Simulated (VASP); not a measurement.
Elastic constants (GPa) of a crystal from PBEsol GGA, VASP's PBE PAW potentials (set 64) run with VASP 6.6.1:

```tsv
	xx	yy	zz	yz	xz	xy
xx	500.1	269.4	269.4	0.0	0.0	0.0
yy	269.4	500.1	269.4	0.0	0.0	0.0
zz	269.4	269.4	500.1	0.0	0.0	0.0
yz	0.0	0.0	0.0	271.2	0.0	0.0
xz	0.0	0.0	0.0	0.0	271.2	0.0
xy	0.0	0.0	0.0	0.0	0.0	271.2
```

Finite-difference elastic constants of metals are sensitive to mesh and smearing; shear constants can be off by tens of GPa.

Problem. Work out the Voigt, Reuss and Hill moduli, Young's modulus and Poisson's ratio.

Solution. All eigenvalues are positive (smallest 230.7 GPa), so the crystal is stable. K_V = (C11+C22+C33+2(C12+C13+C23))/9 = (1500.3 + 2×808.2)/9 = 346.3 GPa; G_V = (1500.3 − 808.2 + 3×813.6)/15 = 208.9 GPa. From the compliances, K_R = 346.3 GPa and G_R = 176.1 GPa. Hill: K = 346.3 GPa, G = 192.5 GPa, E = 9KG/(3K+G) = 487.1 GPa, ν = (3K−2G)/(2(3K+G)) = 0.266. K/G = 1.80, above Pugh's 1.75; universal anisotropy A^U = 0.93.

Problem. With a density of 12.58 g/cm³, what are the mean sound speeds?

Solution. v_l = √((K+4G/3)/ρ) = 6.92 km/s and v_t = √(G/ρ) = 3.91 km/s. The crystal is Ru (space group Fm-3m), cubic.

The structure comes from a measured Ru entry (Fm-3m) of the Crystallography Open Database, whose conditions weren't checked. It was relaxed first, which changed the volume by -5 %.
